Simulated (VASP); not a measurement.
Calculation: PBE GGA, VASP's PBE PAW potentials (set 64) (plane waves; VASP).

VASP ran on this input.

### POSCAR
```
Bi2Se3 monolayer
1
    4.1885037065     0.0000000000     0.0000000000
   -2.0942518532     3.6273504361     0.0000000000
    0.0000000000     0.0000000000    24.6297965569
Bi Se
2 3
Direct
  0.3333330000   0.6666670000   0.4155570000
  0.0000000000   0.0000000000   0.5844430000
  0.0000000000   0.0000000000   0.3485840000
  0.6666670000   0.3333330000   0.5000000000
  0.3333330000   0.6666670000   0.6514160000
```

### KPOINTS
```
Automatic mesh
0
gamma
 12 12 1
0 0 0
```

INCAR:
```
SYSTEM=Bi2Se3 monolayer
PREC=Normal; ENCUT=400; LREAL=.FALSE.
LASPH=.TRUE.
EDIFF=1E-5; NELM=100; NELMIN=4
ALGO=Normal; LMAXMIX=4
ISMEAR=0; SIGMA=0.05
GGA=PE
IBRION=2; NSW=50; ISIF=4
EDIFFG=-0.03
LWAVE=.TRUE.; LCHARG=.FALSE.
```

POTCAR, in this order: Bi_d Se (PBE.64 set). Program: vasp_std.

Output of the run:

File OSZICAR:
```
...
DAV:   6    -0.201680685829E+02   -0.30122E-03   -0.26631E-04  1236   0.936E-02    0.214E-02
DAV:   7    -0.201683277833E+02   -0.25920E-03   -0.13181E-04  1036   0.557E-02    0.132E-02
DAV:   8    -0.201685099883E+02   -0.18220E-03   -0.34501E-05   880   0.263E-02    0.990E-03
DAV:   9    -0.201688653226E+02   -0.35533E-03   -0.14249E-04   944   0.396E-02    0.416E-03
DAV:  10    -0.201689508900E+02   -0.85567E-04   -0.18904E-05   892   0.170E-02    0.356E-03
DAV:  11    -0.201690016398E+02   -0.50750E-04   -0.72475E-06   736   0.104E-02    0.184E-03
DAV:  12    -0.201690207210E+02   -0.19081E-04   -0.41765E-06   704   0.722E-03    0.102E-03
DAV:  13    -0.201690257696E+02   -0.50486E-05   -0.21879E-06   672   0.593E-03
   3 F= -.20169026E+02 E0= -.20169026E+02  d E =-.676088E-01
       N       E                     dE             d eps       ncg     rms          rms(c)
DAV:   1    -0.201681827053E+02    0.83802E-03   -0.43309E+00  1180   0.104E+01    0.211E-01
DAV:   2    -0.201790353803E+02   -0.10853E-01   -0.12461E-01  1564   0.259E+00    0.132E-01
DAV:   3    -0.201790259211E+02    0.94593E-05   -0.30961E-03  1256   0.408E-01    0.865E-02
DAV:   4    -0.201789579024E+02    0.68019E-04   -0.39248E-04  1492   0.125E-01    0.530E-02
DAV:   5    -0.201789273353E+02    0.30567E-04   -0.11608E-04  1212   0.931E-02    0.261E-02
DAV:   6    -0.201789264627E+02    0.87258E-06   -0.33430E-05   876   0.548E-02
   4 F= -.20178926E+02 E0= -.20178926E+02  d E =-.990069E-02
       N       E                     dE             d eps       ncg     rms          rms(c)
DAV:   1    -0.200802604652E+02    0.98667E-01   -0.34289E+01  1204   0.306E+01    0.648E-01
DAV:   2    -0.201930455431E+02   -0.11279E+00   -0.12553E+00  1564   0.778E+00    0.402E-01
DAV:   3    -0.201922487669E+02    0.79678E-03   -0.21969E-02  1216   0.116E+00    0.256E-01
DAV:   4    -0.201915173372E+02    0.73143E-03   -0.32037E-03  1504   0.397E-01    0.159E-01
DAV:   5    -0.201911810370E+02    0.33630E-03   -0.10608E-03  1316   0.309E-01    0.771E-02
DAV:   6    -0.201912153798E+02   -0.34343E-04   -0.37138E-04  1508   0.168E-01    0.413E-02
DAV:   7    -0.201912537883E+02   -0.38408E-04   -0.62748E-05  1120   0.722E-02    0.207E-02
DAV:   8    -0.201912786343E+02   -0.24846E-04   -0.71999E-06   684   0.256E-02    0.845E-03
DAV:   9    -0.201913021306E+02   -0.23496E-04   -0.15513E-05   884   0.180E-02    0.459E-03
DAV:  10    -0.201913131316E+02   -0.11001E-04   -0.14377E-06   584   0.859E-03    0.345E-03
DAV:  11    -0.201913291380E+02   -0.16006E-04   -0.18759E-06   612   0.655E-03    0.932E-04
DAV:  12    -0.201913425449E+02   -0.13407E-04   -0.11961E-06   608   0.536E-03    0.635E-04
DAV:  13    -0.201913504814E+02   -0.79365E-05   -0.61011E-07   572   0.336E-03
   5 F= -.20191350E+02 E0= -.20191350E+02  d E =-.223247E-01
       N       E                     dE             d eps       ncg     rms          rms(c)
DAV:   1    -0.202000204306E+02   -0.86779E-02   -0.24377E+00  1072   0.866E+00    0.584E-01
DAV:   2    -0.202043230084E+02   -0.43026E-02   -0.12131E-01  1368   0.275E+00    0.315E-01
DAV:   3    -0.202014950346E+02    0.28280E-02   -0.32569E-03  1480   0.419E-01    0.180E-01
DAV:   4    -0.202004256918E+02    0.10693E-02   -0.23352E-03  1448   0.335E-01    0.370E-02
DAV:   5    -0.202004385987E+02   -0.12907E-04   -0.39719E-04  1284   0.152E-01    0.204E-02
DAV:   6    -0.202004364748E+02    0.21239E-05   -0.22154E-05   840   0.317E-02
   6 F= -.20200436E+02 E0= -.20200436E+02  d E =-.908599E-02
       N       E                     dE             d eps       ncg     rms          rms(c)
DAV:   1    -0.202104232437E+02   -0.99846E-02   -0.22228E+01  1072   0.266E+01    0.180E+00
DAV:   2    -0.202531858972E+02   -0.42763E-01   -0.11192E+00  1352   0.824E+00    0.946E-01
DAV:   3    -0.202290518804E+02    0.24134E-01   -0.28395E-02  1344   0.121E+00    0.559E-01
DAV:   4    -0.202188912172E+02    0.10161E-01   -0.23280E-02  1400   0.927E-01    0.115E-01
DAV:   5    -0.202189369213E+02   -0.45704E-04   -0.34500E-03  1272   0.415E-01    0.607E-02
DAV:   6    -0.202188328929E+02    0.10403E-03   -0.30356E-04  1348   0.981E-02    0.329E-02
DAV:   7    -0.202187872673E+02    0.45626E-04   -0.79053E-05  1116   0.576E-02    0.123E-02
DAV:   8    -0.202188172200E+02   -0.29953E-04   -0.32451E-05   860   0.276E-02    0.995E-03
DAV:   9    -0.202189325746E+02   -0.11535E-03   -0.62035E-05   944   0.283E-02    0.569E-03
DAV:  10    -0.202189919128E+02   -0.59338E-04   -0.50033E-06   684   0.136E-02    0.316E-03
DAV:  11    -0.202190694244E+02   -0.77512E-04   -0.76290E-06   724   0.113E-02    0.206E-03
DAV:  12    -0.202190961274E+02   -0.26703E-04   -0.14127E-06   604   0.851E-03    0.115E-03
DAV:  13    -0.202191117839E+02   -0.15657E-04   -0.10079E-06   588   0.528E-03    0.871E-04
DAV:  14    -0.202191232951E+02   -0.11511E-04   -0.75599E-07   632   0.453E-03    0.484E-04
DAV:  15    -0.202191254277E+02   -0.21326E-05   -0.45074E-07   560   0.259E-03
   7 F= -.20219125E+02 E0= -.20219125E+02  d E =-.277749E-01
       N       E                     dE             d eps       ncg     rms          rms(c)
DAV:   1    -0.202067760301E+02    0.12347E-01   -0.91552E+01  1136   0.560E+01    0.381E+00
DAV:   2    -0.203390887885E+02   -0.13231E+00   -0.40296E+00  1144   0.161E+01    0.190E+00
DAV:   3    -0.202606274867E+02    0.78461E-01   -0.20816E-01  1496   0.324E+00    0.119E+00
DAV:   4    -0.202167945697E+02    0.43833E-01   -0.88620E-02  1292   0.179E+00    0.249E-01
DAV:   5    -0.202167384273E+02    0.56142E-04   -0.17228E-02  1360   0.923E-01    0.126E-01
DAV:   6    -0.202163226986E+02    0.41573E-03   -0.20521E-03  1452   0.237E-01    0.862E-02
DAV:   7    -0.202159670021E+02    0.35570E-03   -0.27101E-04  1216   0.970E-02    0.384E-02
DAV:   8    -0.202157704172E+02    0.19658E-03   -0.19270E-04  1040   0.752E-02    0.221E-02
DAV:   9    -0.202157870857E+02   -0.16669E-04   -0.12112E-04  1012   0.509E-02    0.174E-02
DAV:  10    -0.202159700364E+02   -0.18295E-03   -0.16247E-04   972   0.393E-02    0.798E-03
DAV:  11    -0.202160873382E+02   -0.11730E-03   -0.87791E-06   764   0.201E-02    0.604E-03
DAV:  12    -0.202162335098E+02   -0.14617E-03   -0.95039E-06   752   0.148E-02    0.219E-03
DAV:  13    -0.202162915009E+02   -0.57991E-04   -0.29736E-06   688   0.969E-03    0.163E-03
DAV:  14    -0.202163259895E+02   -0.34489E-04   -0.27951E-06   708   0.765E-03    0.755E-04
DAV:  15    -0.202163295272E+02   -0.35377E-05   -0.36560E-07   556   0.419E-03
   8 F= -.20216330E+02 E0= -.20216330E+02  d E =-.249790E-01
       N       E                     dE             d eps       ncg     rms          rms(c)
DAV:   1    -0.202317039167E+02   -0.15378E-01   -0.27216E+01  1076   0.289E+01    0.197E+00
DAV:   2    -0.202626121585E+02   -0.30908E-01   -0.12198E+00  1180   0.894E+00    0.106E+00
DAV:   3    -0.202337087155E+02    0.28903E-01   -0.59311E-02  1492   0.167E+00    0.628E-01
DAV:   4    -0.202226913311E+02    0.11017E-01   -0.26926E-02  1220   0.968E-01    0.131E-01
DAV:   5    -0.202232253912E+02   -0.53406E-03   -0.43598E-03  1400   0.495E-01    0.775E-02
DAV:   6    -0.202233710744E+02   -0.14568E-03   -0.28420E-04  1200   0.115E-01    0.520E-02
DAV:   7    -0.202238000617E+02   -0.42899E-03   -0.17693E-04   948   0.729E-02    0.128E-02
DAV:   8    -0.202239721162E+02   -0.17205E-03   -0.48055E-05  1008   0.374E-02    0.124E-02
DAV:   9    -0.202242741677E+02   -0.30205E-03   -0.97738E-05   948   0.319E-02    0.663E-03
DAV:  10    -0.202244528638E+02   -0.17870E-03   -0.49872E-05   844   0.229E-02    0.555E-03
DAV:  11    -0.202245270962E+02   -0.74232E-04   -0.13968E-05   832   0.134E-02    0.245E-03
DAV:  12    -0.202245456289E+02   -0.18533E-04   -0.20198E-06   636   0.700E-03    0.155E-03
DAV:  13    -0.202245601802E+02   -0.14551E-04   -0.18694E-06   676   0.519E-03    0.996E-04
DAV:  14    -0.202245649178E+02   -0.47376E-05   -0.77462E-07   564   0.364E-03
   9 F= -.20224565E+02 E0= -.20224565E+02  d E =-.332144E-01
```

**OUTCAR**
```
------------------------ aborting loop because EDIFF is reached ----------------------------------------
  FORCE on cell =-STRESS in cart. coord.  units (eV):
  Direction    XX          YY          ZZ          XY          YZ          ZX
  --------------------------------------------------------------------------------------
  Total       -0.0860497     -0.0860497      0.0163551     -0.0000000     -0.0000000      0.0000000
  in kB       -0.3684264     -0.3684264      0.0700251     -0.0000000     -0.0000000      0.0000000
  external PRESSURE =      -0.2222759 kB  Pullay stress =       0.0000000 kB
  volume of cell :      374.20
      direct lattice vectors                 reciprocal lattice vectors
     4.188866019 -0.000000000 -0.000000000     0.238728094  0.137829731 -0.000000000
    -2.094433010  3.627664340 -0.000000000     0.000000000  0.275659462 -0.000000000
     0.000000000  0.000000000 24.625535176     0.000000000  0.000000000  0.040608255
 POSITION                                       TOTAL-FORCE (eV/Angst)
 -----------------------------------------------------------------------------------
     -0.00000      2.41844     10.36319         0.000000     -0.000000     -0.010936
      0.00000      0.00000     14.26234        -0.000000      0.000000      0.010936
      0.00000      0.00000      8.80254        -0.000000     -0.000000     -0.005302
      2.09444      1.20922     12.31277        -0.000000     -0.000000      0.000000
     -0.00000      2.41844     15.82299         0.000000      0.000000      0.005302
 -----------------------------------------------------------------------------------
    total drift:                                0.002159     -0.001246      0.000613
  FREE ENERGIE OF THE ION-ELECTRON SYSTEM (eV)
  ---------------------------------------------------
  free  energy   TOTEN  =       -20.2245649178 eV

  energy  without entropy=      -20.2245649178  energy(sigma->0) =      -20.22456492

 reached required accuracy - stopping structural energy minimisation
```
(Selected blocks of OUTCAR.)

**CONTCAR**
```
Bi2Se3 monolayer
   1.00000000000000
     4.1888660193592289   -0.0000000000213921   -0.0000000000000000
    -2.0944330096481369    3.6276643398277963   -0.0000000000000000
     0.0000000000000001    0.0000000000000002   24.6255351759113665
  Bi              Se
     2     3
Direct
     0.3333330000000032    0.6666669999999968    0.4208311760907770
     0.0000000000000000    0.0000000000000000    0.5791688239092230
     0.0000000000000000    0.0000000000000000    0.3574557967381297
     0.6666669999999968    0.3333330000000032    0.5000000000000000
     0.3333330000000032    0.6666669999999968    0.6425442032618705
```

The cell is a sheet with vacuum, built from Bi2Se3 (tetradymite).
